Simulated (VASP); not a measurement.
# CeBeSb2 (R-3m) in VASP: single point with LDA

Aim: the single point of CeBeSb2 with LDA.

All numbers are computed with VASP 6.6.1; they aren't measurements. Logs are shortened: lines on timing, memory, paths and dates and some standing lists are left out, and cuts for length are marked.

## 1. The crystal as given

It takes space group R-3m (No. 166, trigonal). The conventional cell has a = 4.045 Å, b = 4.045 Å, c = 19.815 Å, α = 90.00°, β = 90.00°, γ = 120.00°. Around Be (site symmetry -3m) lie 6 Sb at 2.86 Å. Ce (site symmetry -3m) has 6 Sb at 2.86 Å as nearest neighbours. Around Sb (site symmetry 3m) lie 3 Be at 2.86 Å and 3 Ce at 2.86 Å.

The cell was built by a generator and needn't be a form met in nature.

## 2. Single point, LDA

The input, INCAR:

```
SYSTEM = CeBeSb2
PREC = Accurate
ENCUT = 520
EDIFF = 1E-6
ISMEAR = 0
SIGMA = 0.1
LREAL = .FALSE.
LASPH = .TRUE.
NELM = 80
ALGO = Normal
ISIF = 2
LWAVE = .FALSE.
LCHARG = .FALSE.
GGA = CA
NBANDS = 20
```

The input, KPOINTS:

```
Automatic mesh
0
G
  6 6 6
  0 0 0
```

The input, POSCAR:

```
CeBeSb2
1.0
    2.0223250000      1.1675900000      6.6048870000
   -2.0223250000      1.1675900000      6.6048870000
    0.0000000000     -2.3351800000      6.6048870000
Be Ce Sb
1 1 2
Direct
    1.0000000000      0.0000000000      0.0000000000
    0.5000000000      0.5000000000      0.5000000000
    0.2500000000      0.2500000000      0.2500000000
    0.7500000000      0.7500000000      0.7500000000
```

Potentials or basis: VASP PAW LDA potentials, release 64 (Be, Ce, Sb).

The run is started by

```
$ cat potpaw_LDA.64/Be/POTCAR potpaw_LDA.64/Ce/POTCAR potpaw_LDA.64/Sb/POTCAR > POTCAR
$ mpirun -np 1 vasp_std > vasp.out
```

OUTCAR:

```text
SYSTEM = CeBeSb2
   PREC = Accurate
   ENCUT = 520
   EDIFF = 1E-6
   ISMEAR = 0
   LREAL = .FALSE.
   LASPH = .TRUE.
   NELM = 80
   ISIF = 2
   GGA = CA

 ion  position               nearest neighbor table
   1  0.000  0.000  0.000-   4 2.86   4 2.86   3 2.86   3 2.86   4 2.86   3 2.86
   2  0.500  0.500  0.500-   3 2.86   3 2.86   4 2.86   4 2.86   3 2.86   4 2.86
   3  0.250  0.250  0.250-   1 2.86   1 2.86   2 2.86   2 2.86   1 2.86   2 2.86
   4  0.750  0.750  0.750-   2 2.86   2 2.86   1 2.86   1 2.86   2 2.86   1 2.86

  LATTYP: Found a trigonal (rhomboedric) cell.
 ALAT       =     7.0055404571
 COS(alpha) =     0.8333333648

  Lattice vectors:

 A1 = (   2.0223250000,   1.1675900000,   6.6048870000)
 A2 = (  -2.0223250000,   1.1675900000,   6.6048870000)
 A3 = (   0.0000000000,  -2.3351800000,   6.6048870000)

Analysis of symmetry for initial positions (statically):
=====================================================================
 Subroutine PRICEL returns:
 Original cell was already a primitive cell.

 Routine SETGRP: Setting up the symmetry group for a
 trigonal (rhombohedral) supercell.

 Subroutine GETGRP returns: Found 12 space group operations
 (whereof 12 operations were pure point group operations)
 out of a pool of 12 trial point group operations.

The static configuration has the point symmetry D_3d.

Analysis of symmetry for dynamics (positions and initial velocities):
=====================================================================
 Subroutine PRICEL returns:
 Original cell was already a primitive cell.

 Routine SETGRP: Setting up the symmetry group for a
 trigonal (rhombohedral) supercell.

 Subroutine GETGRP returns: Found 12 space group operations
 (whereof 12 operations were pure point group operations)
 out of a pool of 12 trial point group operations.

The dynamic configuration has the point symmetry D_3d.

 Subroutine INISYM returns: Found 12 space group operations
 (whereof 12 operations are pure point group operations),
 and found     1 'primitive' translations

----------------------------------------------------------------------------------------

                                     Primitive cell

  volume of cell :      93.5746

  direct lattice vectors                    reciprocal lattice vectors
     2.022325000  1.167590000  6.604887000     0.247240181  0.142744171  0.050467681
    -2.022325000  1.167590000  6.604887000    -0.247240181  0.142744171  0.050467681
     0.000000000 -2.335180000  6.604887000     0.000000000 -0.285488342  0.050467681

  length of vectors
     7.005540457  7.005540457  7.005540516     0.289914802  0.289914802  0.289914781

  position of ions in fractional coordinates (direct lattice)
     0.000000000  0.000000000  0.000000000
     0.500000000  0.500000000  0.500000000
     0.250000000  0.250000000  0.250000000
     0.750000000  0.750000000  0.750000000

  ion indices of the primitive-cell ions
   primitive index   ion index
                 1           1
                 2           2
                 3           3
                 4           4

----------------------------------------------------------------------------------------

 KPOINTS: Automatic mesh

Automatic generation of k-mesh.
 Grid dimensions read from file:
 generate k-points for:    6    6    6

 Generating k-lattice:

  Cartesian coordinates                     Fractional coordinates (reciprocal lattice)
     0.041206697  0.023790695  0.008411280     0.166666667 -0.000000000  0.000000000
    -0.041206697  0.023790695  0.008411280    -0.000000000  0.166666667  0.000000000
     0.000000000 -0.047581390  0.008411280     0.000000000  0.000000000  0.166666667

  Length of vectors
     0.048319134  0.048319134  0.048319130

  Shift w.r.t. Gamma in fractional coordinates (k-lattice)
     0.000000000  0.000000000  0.000000000

 Subroutine IBZKPT returns following result:
 ===========================================

 Found     32 irreducible k-points:

 Following reciprocal coordinates:
            Coordinates               Weight
  0.000000  0.000000  0.000000      1.000000
  0.166667  0.000000 -0.000000      6.000000
  0.333333 -0.000000 -0.000000      6.000000
  0.500000  0.000000 -0.000000      3.000000
  0.166667  0.166667 -0.000000      6.000000
  0.333333  0.166667 -0.000000     12.000000
[... 16 lines left out ...]
  0.500000  0.500000  0.166667      6.000000
 -0.333333  0.500000  0.166667     12.000000
 [... further k-points ...]
   k-points           NKPTS =     32   k-points in BZ     NKDIM =     32   number of bands    NBANDS=     20
   number of dos      NEDOS =    301   number of ions     NIONS =      4
   total plane-waves  NPLWV = 157464
   dimension x,y,z NGX =    54 NGY =   54 NGZ =   54
   dimension x,y,z NGXF=   108 NGYF=  108 NGZF=  108
   ions per type =               1   1   2
   NGX,Y,Z   is equivalent  to a cutoff of  12.81, 12.81, 12.81 a.u.
   NGXF,Y,Z  is equivalent  to a cutoff of  25.63, 25.63, 25.63 a.u.
 SYSTEM =  CeBeSb2
   PREC   = accura    normal or accurate (medium, high low for compatibility)
   ISTART =      0    job   : 0-new  1-cont  2-samecut
   ICHARG =      2    charge: 1-file 2-atom 10-const
   ISPIN  =      1    spin polarized calculation?
   LNONCOLLINEAR =      F non collinear calculations
   LSORBIT =      F    spin-orbit coupling
   LASPH  =      T    aspherical Exc in radial PAW
   ENCUT  =  520.0 eV  38.22 Ry    6.18 a.u.  13.03 13.03 13.03*2*pi/ulx,y,z
   NELM   =     80;   NELMIN=  2; NELMDL= -5     # of ELM steps
   EDIFF  = 0.1E-05   stopping-criterion for ELM
   LREAL  =      F    real-space projection
   EDIFFG = 0.1E-04   stopping-criterion for IOM
   NSW    =      0    number of steps for IOM
   IBRION =     -1    ionic relax: 0-MD 1-quasi-New 2-CG
   NFREE  =      0    steps in history (QN), initial steepest desc. (CG)
   ISIF   =      2    stress and relaxation
   ISYM   =      2    0-nonsym 1-usesym 2-fastsym
   POTIM  = 0.5000    time-step for ionic-motion
   TEBEG  =    0.0;   TEEND  =   0.0 temperature during run
   PSTRESS=    0.0 pullay stress
   NELECT =      24.0000    total number of electrons
   NUPDOWN=      -1.0000    fix difference up-down
   EMIN   =  10.00;   EMAX   =-10.00  energy-range for DOS
   EFERMI =   0.00;   METHOD = LEGACY
   ISMEAR =     0;   SIGMA  =   0.10  broadening in eV -4-tet -1-fermi 0-gaus
   EFERMI_NEDOS =   21; number of points for ismear=-14 and -15
   IALGO  =     38    algorithm
   IMIX   =      4    mixing-type and parameters
     AMIX     =   0.40;   BMIX     =  1.00
     AMIX_MAG =   1.60;   BMIX_MAG =  1.00
  volume/ion in A,a.u.               =      23.39       157.87
  Fermi-wavevector in a.u.,A,eV,Ry     =   1.040142  1.965583 14.720077  1.081895
  Thomas-Fermi vector in A             =   2.174704
   LORBIT       =      0    0 simple, 1 ext, 2 COOP (PROOUT), +10 PAW based schemes
   GGA     = CA    functional components
   LHFCALC =     F    Hartree Fock is set to
   AEXX    =    0.0000 exact exchange contribution
   IVDW    =     0    specifies the selected vdW correction
   LEPSILON=     F    determine dielectric tensor
   LRPA    =     F    only Hartree local field effects (RPA)
 non-spin polarized calculation
 Gauss-broadening in eV      SIGMA  =   0.10
  energy-cutoff  :      520.00
  volume of cell :       93.57
 maximum number of plane-waves:      2550
 NGX is ok and might be reduce to    54
   NGX = 27   NGY = 27   NGZ = 27

 number of electron      24.0000000 magnetization

 Free energy of the ion-electron system (eV)
  ---------------------------------------------------
  ext. energy  EPLUGINS =         0.00000000
  ---------------------------------------------------
  free energy    TOTEN  =       -20.04524119 eV

  energy without entropy =      -20.04212474  energy(sigma->0) =      -20.04368297

 E-fermi :   7.4211     XC(G=0): -10.3588

 val. band max:        7.3971013541   @ k =   0.5000   0.5000   0.0000
 cond. band min:       7.5803401751   @ k =  -0.3333   0.3333   0.3333
 fundamental gap:      0.1832388209
 Fermi energy:         7.4210900417

 k-point     1 :       0.0000    0.0000    0.0000
  band No.  band energies     occupation
      1     -26.7399      2.00000
      2     -10.1274      2.00000
      3      -9.5155      2.00000
      4      -9.5155      2.00000
      5      -3.0656      2.00000
      6      -0.6559      2.00000
[... 12 lines left out ...]
     19       9.2870      0.00000
     20       9.2870      0.00000

 k-point     2 :       0.1667    0.0000   -0.0000
  band No.  band energies     occupation
      1     -26.7243      2.00000
      2     -10.0613      2.00000
      3      -9.7407      2.00000
      4      -9.5552      2.00000
      5      -2.6607      2.00000
      6      -0.7988      2.00000
[... 12 lines left out ...]
     19       8.8436      0.00000
     20       9.1651      0.00000

 k-point     3 :       0.3333   -0.0000   -0.0000
  band No.  band energies     occupation
      1     -26.6926      2.00000
      2     -10.1539      2.00000
      3      -9.9108      2.00000
      4      -9.6330      2.00000
      5      -1.9368      2.00000
      6      -0.8177      2.00000
[... 12 lines left out ...]
     19       8.8653      0.00000
     20       8.9857      0.00000

 k-point     4 :       0.5000    0.0000   -0.0000
  band No.  band energies     occupation
      1     -26.6765      2.00000
      2     -10.3355      2.00000
      3      -9.8381      2.00000
      4      -9.6711      2.00000
      5      -1.8182      2.00000
      6      -0.3505      2.00000
[... 429 lines left out ...]
 k-point    23 :       0.5000    0.5000    0.1667
  band No.  band energies     occupation
      1     -26.6926      2.00000
      2     -10.1546      2.00000
      3      -9.9149      2.00000
      4      -9.6334      2.00000
      5      -1.6388      2.00000
      6      -1.1438      2.00000
[... 12 lines left out ...]
     19       8.3754      0.00000
     20       8.6810      0.00000

 k-point    24 :      -0.3333    0.5000    0.1667
  band No.  band energies     occupation
      1     -26.6766      2.00000
      2     -10.2304      2.00000
      3      -9.8544      2.00000
      4      -9.7852      2.00000
      5      -1.4835      2.00000
      6      -0.7180      2.00000
[... 12 lines left out ...]
     19       8.2891      0.00000
     20       8.6188      0.00000

 [... further k-points ...]
[... 5 lines left out ...]
  --------------------------------------------------------------------------------------
  -------------------------------------------------------------------------------------
  Total        6.3926516      6.3926528      0.9377468      0.0000000      0.0000000     -0.0000000
  in kB      109.4545088    109.4545307     16.0560320      0.0000000      0.0000000     -0.0000000
  external PRESSURE =      78.3216905 kB  Pullay stress =       0.0000000 kB

 VOLUME and BASIS-vectors are now :
 -----------------------------------------------------------------------------
  energy-cutoff  :      520.00
  volume of cell :       93.57
      direct lattice vectors                 reciprocal lattice vectors
     2.022325000  1.167590000  6.604887000     0.247240181  0.142744171  0.050467681
    -2.022325000  1.167590000  6.604887000    -0.247240181  0.142744171  0.050467681
     0.000000000 -2.335180000  6.604887000     0.000000000 -0.285488342  0.050467681

 POSITION                                       TOTAL-FORCE (eV/Angst)
 -----------------------------------------------------------------------------------
      0.00000      0.00000      0.00000         0.000000     -0.000000     -0.000000
      0.00000      0.00000      9.90733        -0.000000     -0.000000      0.000000
      0.00000      0.00000      4.95367         0.000000      0.000000      2.757912
      0.00000      0.00000     14.86100         0.000000     -0.000000     -2.757912
 -----------------------------------------------------------------------------------
    total drift:                                0.000000     -0.000000     -0.000000

  FREE ENERGIE OF THE ION-ELECTRON SYSTEM (eV)
  ---------------------------------------------------
  free  energy   TOTEN  =       -20.0452411940 eV

  energy  without entropy=      -20.0421247427  energy(sigma->0) =      -20.04368297
```

Wall time 2.8 min (1 thread of Intel Xeon 6975P-C (Granite Rapids), shared host); peak memory 0.37 GiB.

Results:

```
Free energy            : -20.0452 eV
Pressure               : 7.8 GPa
Largest force          : 2.758 eV/Å
Band gap on the k mesh : none (metal or under the smearing width)
```

Forces in eV/Å, atoms in the order of the input:
```
Be   0.000  0.000  0.000
Ce   0.000  0.000  0.000
Sb   0.000  0.000  2.758
Sb   0.000  0.000 -2.758
```

Levels at points of the mesh, in eV from the Fermi level:
```csv
k point,band 10,band 11,band 12,band 13,band 14,band 15
"(0.00, 0.00, 0.00)",-0.59,-0.27,-0.27,0.42,0.60,0.60
"(0.50, 0.00, 0.00)",-2.19,-0.37,-0.17,0.49,0.52,0.64
"(0.50, 0.50, 0.00)",-1.27,-1.20,-1.16,-0.02,0.43,0.48
"(0.50, 0.50, 0.50)",-1.61,-0.23,-0.23,0.36,0.61,0.61
```

Caveat: without U or exact exchange the f levels are misplaced, which can shift volumes; forces of over 1 eV/Å show positions far from the minimum, so gaps and moduli don't describe the material at rest. Spin polarisation is off, so any magnetic state and its effect on volume and gap are missing.
